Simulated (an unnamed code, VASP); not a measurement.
# CsAgMoO4 in two plane-wave programs

One calculation is typed for both programs; each brings its own data sets. How far apart do they land? The cell is generated by rule, not measured, and may not be a known phase. The cell is taken from a series of runs on this material, whose earlier steps may have relaxed, scaled, displaced or heated it; both programs get it as it stands.

Method: plane waves, with VASP 6.6.1 beside it; PBE with D4, in the unnamed code.

The structure was built from a prototype and need not be the compound's stable phase.

### 1. Starting point

The structure is tetragonal, space group I-4 (No. 82). Conventional cell: a = 6.218 Å, b = 6.218 Å, c = 7.971 Å, α = 90.00°, β = 90.00°, γ = 90.00°. Nearest to Cs lie 8 O at 3.15 to 3.29 Å. Nearest to Ag lie 4 O at 2.30 Å. Nearest to Mo lie 4 O at 1.78 Å. Nearest to O lie 1 Mo at 1.78 Å and 1 Ag at 2.30 Å and 2 Cs at 3.15 to 3.29 Å. Farther neighbours and most contacts between anions are not listed.

### 2. VASP: zone-centre phonons, PBE with D4

Second derivatives magnify differences that forces hide, and they need a tight electronic threshold.

Lines of VASP's logs that name or quote its potential files are left out.

File INCAR:

```
SYSTEM = CsAgMoO4
PREC = Accurate
ENCUT = 600
EDIFF = 1E-08
NELM = 120
ISMEAR = 0
SIGMA = 0.01
LREAL = .FALSE.
ALGO = Normal
GGA = PE
IVDW = 13
NBANDS = 36
LASPH = .TRUE.
LORBIT = 11
LWAVE = .FALSE.
LCHARG = .FALSE.
ISIF = 2
IBRION = 6
NFREE = 2
POTIM = 0.015
NSW = 1
GGA_COMPAT = .FALSE.
EFERMI = MIDGAP
KPAR = 2
```

File POSCAR:

```
CsAgMoO4
1.0
   -3.1091732941      3.1091732941      3.9857340118
    3.1091732941     -3.1091732941      3.9857340118
    3.1091732941      3.1091732941     -3.9857340118
Cs Ag Mo O
1 1 1 4
Direct
    0.7500000000      0.2500000000      0.5000000000
    0.5000000000      0.5000000000      0.0000000000
    0.2500000000      0.7500000000      0.5000000000
    0.5128894864      0.0716971513      0.8248298742
    0.9283028487      0.7531327229      0.4411923351
    0.3119403878      0.4871105136      0.5588076649
    0.2468672771      0.6880596122      0.1751701258
```

File KPOINTS:

```
Automatic mesh
0
Gamma
4 4 4
0 0 0
```

PAW data sets: Cs_sv, Ag, Mo_sv and O (PBE family, release 64).

Command:

```console
> mpirun -np 2 vasp_std
```

Numbers of over 12 decimals in the logs are rounded to 6 here.

The log of the run:

```text
[banner, memory and clock lines left out]
running    2 mpi-ranks, on    1 nodes
 distrk:  each k-point on    1 cores,    2 groups
 distr:  one band on    1 cores,    1 groups

 POSCAR found type information on POSCAR CsAgMoO
 POSCAR found :  4 types and       7 ions
 LDA part: xc-table for (Slater+PW92), standard interpolation
 POSCAR, INCAR and KPOINTS ok, starting setup
 FFT: planning ... GRIDC
 FFT: planning ... GRID_SOFT
 FFT: planning ... GRID
 WAVECAR not read
 entering main loop
       N       E                     dE             d eps       ncg     rms          rms(c)
DAV:   1     0.500875216608E+03    0.50088E+03   -0.33720E+04  1112   0.166E+03
DAV:   2    -0.187681719782E+02   -0.51964E+03   -0.50925E+03  1220   0.369E+02
DAV:   3    -0.566564095194E+02   -0.37888E+02   -0.37621E+02  1228   0.102E+02
DAV:   4    -0.572711307371E+02   -0.61472E+00   -0.61250E+00  1272   0.134E+01
DAV:   5    -0.572823946945E+02   -0.11264E-01   -0.11249E-01  1220   0.163E+00    0.600E+01
DAV:   6    -0.480621451411E+02    0.92202E+01   -0.66616E+01  1112   0.557E+01    0.130E+01
DAV:   7    -0.467247820772E+02    0.13374E+01   -0.22948E+01  1152   0.317E+01    0.176E+01
DAV:   8    -0.462508206677E+02    0.47396E+00   -0.14177E+00  1056   0.846E+00    0.651E+00
DAV:   9    -0.461991607931E+02    0.51660E-01   -0.29081E-01  1224   0.415E+00    0.171E+00
DAV:  10    -0.461972549349E+02    0.19059E-02   -0.37029E-02  1116   0.148E+00    0.437E-01
DAV:  11    -0.461991048799E+02   -0.18499E-02   -0.44871E-03  1172   0.449E-01    0.114E-01
DAV:  12    -0.461992865076E+02   -0.18163E-03   -0.12589E-03  1192   0.247E-01    0.126E-01
DAV:  13    -0.461992685666E+02    0.17941E-04   -0.24195E-04  1068   0.136E-01    0.237E-02
DAV:  14    -0.461992727335E+02   -0.41668E-05   -0.20896E-05  1168   0.362E-02    0.638E-03
DAV:  15    -0.461992725993E+02    0.13413E-06   -0.37070E-06  1200   0.144E-02    0.623E-03
DAV:  16    -0.461992725889E+02    0.10448E-07   -0.42061E-07  1168   0.440E-03    0.211E-03
DAV:  17    -0.461992725760E+02    0.12868E-07   -0.10398E-07  1120   0.190E-03    0.162E-03
DAV:  18    -0.461992725543E+02    0.21689E-07   -0.17095E-08   800   0.110E-03    0.337E-04
DAV:  19    -0.461992725540E+02    0.30741E-09   -0.22109E-09   608   0.375E-04
   1 F= -.47297645E+02 E0= -.47297645E+02  d E =0.000000E+00
[... from here on, the cycles between the ionic steps are left out ...]
   2 F= -.47297480E+02 E0= -.47297480E+02  d E =0.000000E+00
   3 F= -.47297480E+02 E0= -.47297480E+02  d E =0.000000E+00
  12 F= -.47291548E+02 E0= -.47291548E+02  d E =0.000000E+00
  13 F= -.47291552E+02 E0= -.47291552E+02  d E =0.000000E+00
  14 F= -.47296711E+02 E0= -.47296711E+02  d E =0.000000E+00
  15 F= -.47294680E+02 E0= -.47294680E+02  d E =0.000000E+00
  16 F= -.47297053E+02 E0= -.47297053E+02  d E =0.000000E+00
  17 F= -.47296046E+02 E0= -.47296046E+02  d E =0.000000E+00
  18 F= -.47297004E+02 E0= -.47297004E+02  d E =0.000000E+00
 Finite differences progress:
  Degree of freedom:   9/  9
  Displacement:        1/  2
  Total:              17/ 18
 bond charge predicted
       N       E                     dE             d eps       ncg     rms          rms(c)
DAV:   1    -0.461944434445E+02    0.43968E-02   -0.34551E+00  2592   0.103E+01    0.824E-01
DAV:   2    -0.461974836739E+02   -0.30402E-02   -0.43267E-02  3104   0.119E+00    0.547E-01
DAV:   3    -0.461970027004E+02    0.48097E-03   -0.26898E-03  3176   0.385E-01    0.163E-01
DAV:   4    -0.461968474446E+02    0.15526E-03   -0.80628E-04  3064   0.202E-01    0.728E-02
DAV:   5    -0.461968430956E+02    0.43489E-05   -0.18281E-04  3000   0.834E-02    0.247E-02
DAV:   6    -0.461968387692E+02    0.43265E-05   -0.18568E-05  3120   0.274E-02    0.160E-02
DAV:   7    -0.461968380982E+02    0.67101E-06   -0.90343E-06  3080   0.189E-02    0.549E-03
DAV:   8    -0.461968379867E+02    0.11152E-06   -0.22455E-06  3220   0.107E-02    0.185E-03
DAV:   9    -0.461968381602E+02   -0.17358E-06   -0.43778E-07  2804   0.419E-03    0.974E-04
DAV:  10    -0.461968381822E+02   -0.21969E-07   -0.37520E-08  3016   0.136E-03    0.645E-04
DAV:  11    -0.461968381842E+02   -0.19900E-08   -0.24893E-08  2380   0.945E-04
  19 F= -.47295422E+02 E0= -.47295422E+02  d E =0.000000E+00
 Finite differences progress:
  Degree of freedom:   9/  9
  Displacement:        2/  2
  Total:              18/ 18
```

OUTCAR, selected parts (step 2):

```text
ion  position               nearest neighbor table
   1  0.750  0.250  0.500-
   2  0.500  0.500  0.000-   4 2.30   5 2.30   6 2.30   7 2.30
   3  0.250  0.750  0.500-   4 1.78   5 1.78   6 1.78   7 1.78
   4  0.513  0.072  0.825-   3 1.78   2 2.30
   5  0.928  0.753  0.441-   3 1.78   2 2.30
   6  0.312  0.487  0.559-   3 1.78   2 2.30
   7  0.247  0.688  0.175-   3 1.78   2 2.30

  LATTYP: Found a body centered tetragonal cell.
 ALAT       =     6.2183465882
 C/A-ratio  =     1.2819272632

 Subroutine GETGRP returns: Found  4 space group operations
 (whereof  4 operations were pure point group operations)

The static configuration has the point symmetry S_4 .

 Found     14 irreducible k-points:

   k-points           NKPTS =     14   k-points in BZ     NKDIM =     14   number of bands    NBANDS=     36

   dimension x,y,z NGX =    48 NGY =   48 NGZ =   48
   dimension x,y,z NGXF=    96 NGYF=   96 NGZF=   96

   ENCUT  =  600.0 eV  44.10 Ry    6.64 a.u.  11.85 11.85 11.85*2*pi/ulx,y,z

   NELECT =      58.0000    total number of electrons

 k-points in reciprocal lattice and weights: Automatic mesh
   0.00000000  0.00000000  0.00000000       0.016
   0.25000000  0.00000000 -0.00000000       0.125
   0.50000000  0.00000000 -0.00000000       0.062
   0.25000000  0.25000000 -0.00000000       0.125
   0.50000000  0.25000000 -0.00000000       0.125
  -0.25000000  0.50000000 -0.00000000       0.125
  -0.25000000  0.25000000  0.00000000       0.062
   0.50000000  0.50000000 -0.00000000       0.031
   0.25000000  0.25000000  0.25000000       0.031
[...]
-0.25000000 -0.25000000  0.25000000       0.031
   0.50000000  0.50000000  0.50000000       0.016

 average (electrostatic) potential at core
       1 -48.7258       2 -75.7443       3 -81.3061       4 -73.7254       5 -73.6809
       6 -73.6809       7 -73.6783

 E-fermi :   2.0192

 k-point     1 :       0.0000    0.0000    0.0000
  band No.  band energies     occupation
    ...
     25      -0.7397      2.00000
     26      -0.3995      2.00000
     27      -0.1733      2.00000
     28      -0.1541      2.00000
     29      -0.0792      2.00000
     30       3.7755      0.00000
     31       4.2787      0.00000
     32       4.3457      0.00000
     33       5.6064      0.00000
     34       5.6302      0.00000
    ...

 k-point     2 :       0.2500    0.0000   -0.0000
  band No.  band energies     occupation
    ...
     25      -0.6313      2.00000
     26      -0.4007      2.00000
     27      -0.1289      2.00000
     28       0.0160      2.00000
     29       0.2424      2.00000
     30       4.0221      0.00000
     31       4.3231      0.00000
     32       4.4328      0.00000
     33       5.6920      0.00000
     34       5.7504      0.00000
    ...

 k-point     3 :       0.5000    0.0000   -0.0000
  band No.  band energies     occupation
    ...
     25      -0.6361      2.00000
     26      -0.4174      2.00000
     27      -0.1089      2.00000
     28       0.1086      2.00000
     29       0.6307      2.00000
     30       3.9861      0.00000
     31       4.3384      0.00000
     32       5.0469      0.00000
     33       5.7771      0.00000
     34       5.8903      0.00000
    ...

  DFT-D4 for vdW energy calculation

  Edisp (eV):   -1.09858

  Total       0.25675     0.15098     0.31850     0.12410     0.12444     0.16538
  in kB       2.66905     1.56958     3.31106     1.29006     1.29364     1.71920
  external pressure =        2.52 kB  Pullay stress =        0.00 kB

[...]
0.82711      1.91638      4.94328         0.039086     -0.095305     -0.073879
      2.28206      1.19280      0.95755        -0.052519      0.086987     -0.073789
      1.91638     -0.82711      3.02819        -0.075627     -0.039817      0.083720
 -----------------------------------------------------------------------------------
    total drift:                               -0.000072      0.000115      0.000237

  FREE ENERGIE OF THE ION-ELECTRON SYSTEM (eV)
  ---------------------------------------------------
  free  energy   TOTEN  =       -47.2954223868 eV

  energy  without entropy=      -47.2954223868  energy(sigma->0) =      -47.29542239

 Eigenvectors and eigenvalues of the dynamical matrix
 ----------------------------------------------------

   1 f  =   25.752950 THz   161.810556 2PiTHz  859.025939 cm-1   106.505594 meV
             X         Y         Z           dx          dy          dz
     -0.000000  3.109173  1.992867     0.000000    0.000000    0.000000
      0.000000  0.000000  3.985734    -0.000000   -0.000000    0.000000
      3.109173 -0.000000  1.992867     0.000000    0.000000    0.000000
      1.192796  3.936282 -0.957546    -0.347696   -0.214312   -0.288406
      0.827109  1.916378  4.943280    -0.214312    0.347696    0.288406
      2.282064  1.192796  0.957546     0.214312   -0.347696    0.288406
      1.916378 -0.827109  3.028188     0.347696    0.214312   -0.288406

   2 f  =   23.688111 THz   148.836790 2PiTHz  790.150326 cm-1    97.966111 meV
             X         Y         Z           dx          dy          dz
     -0.000000  3.109173  1.992867     0.001582    0.000964    0.000000
      0.000000  0.000000  3.985734     0.003607    0.001802    0.000000
      3.109173 -0.000000  1.992867    -0.352198   -0.291165   -0.000000
      1.192796  3.936282 -0.957546     0.431595    0.287070    0.347782
      0.827109  1.916378  4.943280    -0.007311    0.065635    0.039779
      2.282064  1.192796  0.957546    -0.007311    0.065635   -0.039779
      1.916378 -0.827109  3.028188     0.431595    0.287070   -0.347782

   3 f  =   23.688111 THz   148.836790 2PiTHz  790.150326 cm-1    97.966111 meV
             X         Y         Z           dx          dy          dz
     -0.000000  3.109173  1.992867    -0.000964    0.001582    0.000000
      0.000000  0.000000  3.985734    -0.001802    0.003607    0.000000
      3.109173 -0.000000  1.992867     0.291165   -0.352198    0.000000
      1.192796  3.936282 -0.957546    -0.065635   -0.007311   -0.039779
      0.827109  1.916378  4.943280    -0.287070    0.431595    0.347782
      2.282064  1.192796  0.957546    -0.287070    0.431595   -0.347782
      1.916378 -0.827109  3.028188    -0.065635   -0.007311    0.039779

   4 f  =   23.076515 THz   144.994022 2PiTHz  769.749696 cm-1    95.436756 meV
             X         Y         Z           dx          dy          dz
     -0.000000  3.109173  1.992867     0.000000    0.000000   -0.005393
      0.000000  0.000000  3.985734     0.000000   -0.000000   -0.020494
      3.109173 -0.000000  1.992867    -0.000000   -0.000000    0.471326
      1.192796  3.936282 -0.957546    -0.287496   -0.195081   -0.271367
      0.827109  1.916378  4.943280     0.195081   -0.287496   -0.271367
      2.282064  1.192796  0.957546    -0.195081    0.287496   -0.271367
      1.916378 -0.827109  3.028188     0.287496    0.195081   -0.271367

   5 f  =    9.865153 THz    61.984583 2PiTHz  329.066077 cm-1    40.798975 meV
             X         Y         Z           dx          dy          dz
     -0.000000  3.109173  1.992867    -0.004412   -0.004425   -0.000000
      0.000000  0.000000  3.985734     0.146105    0.019758   -0.000000
      3.109173 -0.000000  1.992867     0.206985   -0.319329    0.000000
      1.192796  3.936282 -0.957546    -0.300016    0.460826    0.010113
      0.827109  1.916378  4.943280    -0.136830   -0.089398   -0.295834
      2.282064  1.192796  0.957546    -0.136830   -0.089398    0.295834
      1.916378 -0.827109  3.028188    -0.300016    0.460826   -0.010113

   6 f  =    9.865153 THz    61.984583 2PiTHz  329.066077 cm-1    40.798975 meV
             X         Y         Z           dx          dy          dz
     -0.000000  3.109173  1.992867     0.004425   -0.004412   -0.000000
      0.000000  0.000000  3.985734    -0.019758    0.146105   -0.000000
      3.109173 -0.000000  1.992867     0.319329    0.206985    0.000000
      1.192796  3.936282 -0.957546     0.089398   -0.136830    0.295834
      0.827109  1.916378  4.943280    -0.460826   -0.300016    0.010113
      2.282064  1.192796  0.957546    -0.460826   -0.300016   -0.010113
      1.916378 -0.827109  3.028188     0.089398   -0.136830   -0.295834

   7 f  =    9.621788 THz    60.455479 2PiTHz  320.948314 cm-1    39.792501 meV
             X         Y         Z           dx          dy          dz
     -0.000000  3.109173  1.992867     0.000000    0.000000    0.012426
      0.000000  0.000000  3.985734     0.000000    0.000000    0.054305
      3.109173 -0.000000  1.992867     0.000000   -0.000000   -0.231262
      1.192796  3.936282 -0.957546    -0.381098    0.284798    0.097509
      0.827109  1.916378  4.943280    -0.284798   -0.381098    0.097509
      2.282064  1.192796  0.957546     0.284798    0.381098    0.097509
      1.916378 -0.827109  3.028188     0.381098   -0.284798    0.097509

   8 f  =    9.233393 THz    58.015120 2PiTHz  307.992842 cm-1    38.186228 meV
             X         Y         Z           dx          dy          dz
     -0.000000  3.109173  1.992867     0.000000   -0.000000    0.011213
      0.000000  0.000000  3.985734    -0.000000   -0.000000   -0.019538
      3.109173 -0.000000  1.992867    -0.000000    0.000000   -0.392537
      1.192796  3.936282 -0.957546    -0.147452   -0.360040    0.244910
      0.827109  1.916378  4.943280     0.360040   -0.147452    0.244910
      2.282064  1.192796  0.957546    -0.360040    0.147452    0.244910
      1.916378 -0.827109  3.028188     0.147452    0.360040    0.244910

   9 f  =    8.606739 THz    54.077733 2PiTHz  287.089896 cm-1    35.594595 meV
             X         Y         Z           dx          dy          dz
     -0.000000  3.109173  1.992867     0.000000   -0.000000    0.000000
      0.000000  0.000000  3.985734    -0.000000   -0.000000   -0.000000
      3.109173 -0.000000  1.992867    -0.000000   -0.000000   -0.000000
      1.192796  3.936282 -0.957546     0.212959    0.200333   -0.405605
      0.827109  1.916378  4.943280     0.200333   -0.212959    0.405605
      2.282064  1.192796  0.957546    -0.200333    0.212959    0.405605
      1.916378 -0.827109  3.028188    -0.212959   -0.200333   -0.405605

  10 f  =    6.242512 THz    39.222857 2PiTHz  208.227775 cm-1    25.816942 meV
             X         Y         Z           dx          dy          dz
     -0.000000  3.109173  1.992867     0.000000    0.000000    0.000000
      0.000000  0.000000  3.985734    -0.000000   -0.000000   -0.000000
      3.109173 -0.000000  1.992867     0.000000    0.000000    0.000000
      1.192796  3.936282 -0.957546    -0.289406    0.404891    0.048031
      0.827109  1.916378  4.943280     0.404891    0.289406   -0.048031
      2.282064  1.192796  0.957546    -0.404891   -0.289406   -0.048031
      1.916378 -0.827109  3.028188     0.289406   -0.404891    0.048031

  11 f  =    4.492000 THz    28.224068 2PiTHz  149.836992 cm-1    18.577411 meV
             X         Y         Z           dx          dy          dz
     -0.000000  3.109173  1.992867     0.033482    0.024171    0.000000
      0.000000  0.000000  3.985734    -0.252644   -0.504662   -0.000000
      3.109173 -0.000000  1.992867     0.238804    0.313459    0.000000
      1.192796  3.936282 -0.957546    -0.181211    0.054272    0.405364
      0.827109  1.916378  4.943280     0.167400    0.184017   -0.016170
      2.282064  1.192796  0.957546     0.167400    0.184017    0.016170
      1.916378 -0.827109  3.028188    -0.181211    0.054272   -0.405364

  12 f  =    4.492000 THz    28.224068 2PiTHz  149.836992 cm-1    18.577411 meV
             X         Y         Z           dx          dy          dz
     -0.000000  3.109173  1.992867     0.024171   -0.033482    0.000000
      0.000000  0.000000  3.985734    -0.504662    0.252644    0.000000
      3.109173 -0.000000  1.992867     0.313459   -0.238804    0.000000
      1.192796  3.936282 -0.957546     0.184017   -0.167400   -0.016170
    [... 90 further lines ...]
      0.827109  1.916378  4.943280    -0.013565   -0.198188   -0.001166
      2.282064  1.192796  0.957546    -0.013565   -0.198188    0.001166
      1.916378 -0.827109  3.028188    -0.013802   -0.200341   -0.000921

 ELASTIC MODULI CONTR FROM IONIC RELAXATION (kBar)
 Direction    XX          YY          ZZ          XY          YZ          ZX
 --------------------------------------------------------------------------------
 XX        -838.9227   -614.8231   -593.8424   -132.7988      0.0000      0.0000
 YY        -614.8231   -838.9227   -593.8424    132.7989      0.0000      0.0000
 ZZ        -593.8424   -593.8424   -780.8135      0.0000      0.0000      0.0000
 XY        -132.7988    132.7989      0.0000   -377.3444      0.0000      0.0000
 YZ           0.0000      0.0000      0.0000      0.0000   -495.8338      0.0000
 ZX           0.0000      0.0000     -0.0000     -0.0000      0.0000   -495.8339
 --------------------------------------------------------------------------------

 total charge
# of ion       s       p       d       tot
------------------------------------------
    1        1.832   4.712   0.030   6.574
    2        0.213   0.183   9.345   9.740
    3        2.458   6.362   4.074  12.893
    4        1.577   3.416   0.000   4.992
    5        1.577   3.416   0.000   4.992
    6        1.577   3.416   0.000   4.992
    7        1.577   3.416   0.000   4.992
--------------------------------------------------
tot         10.810  24.918  13.448  49.176

[... 3 further parts left out ...]
```

CONTCAR:

```
CsAgMoO4
   1.00000000000000
    -3.1091732941000001    3.1091732941000001    3.9857340118000000
     3.1091732941000001   -3.1091732941000001    3.9857340118000000
     3.1091732941000001    3.1091732941000001   -3.9857340118000000
  Cs              Ag              Mo              O
     1     1     1     4
Direct
     0.7500000000000000    0.2500000000000000    0.5000000000000000
     0.5000000000000000    0.5000000000000000    0.0000000000000000
     0.2500000000000000    0.7500000000000000    0.5000000000000000
     0.5110077752828506    0.0698154401828522    0.8248298741999988
     0.9283028486999996    0.7531327228999984    0.4411923350999984
     0.3119403878000000    0.4871105136000011    0.5588076649000016
     0.2468672771000016    0.6880596122000000    0.1751701258000011
```

This run has no spin polarisation, so a moment on Mo, if there is one, isn't seen. The last energy, forces, stress and levels in OUTCAR belong to the last displaced cell, not to the cell of POSCAR.

Levels, forces or a CONTCAR printed for this step are those of its last displaced cell, not of the structure at rest.

(Continued in part 2 of 2.)

[Lines on the potential files, build, host, timing and source positions are cut from VASP's logs without a mark.]

[Logs are printed without paths, hosts, clocks, repeated set-up lines and the standing remarks that a program may print on its own settings, such as how far it seeks lower states.]

[Hosts, paths, dates, database ids (printed as entryN), source tags and the programs' standing remarks are cut or masked in the printed files.]

[VASP runs that did not converge can be left out without a line of their own.]
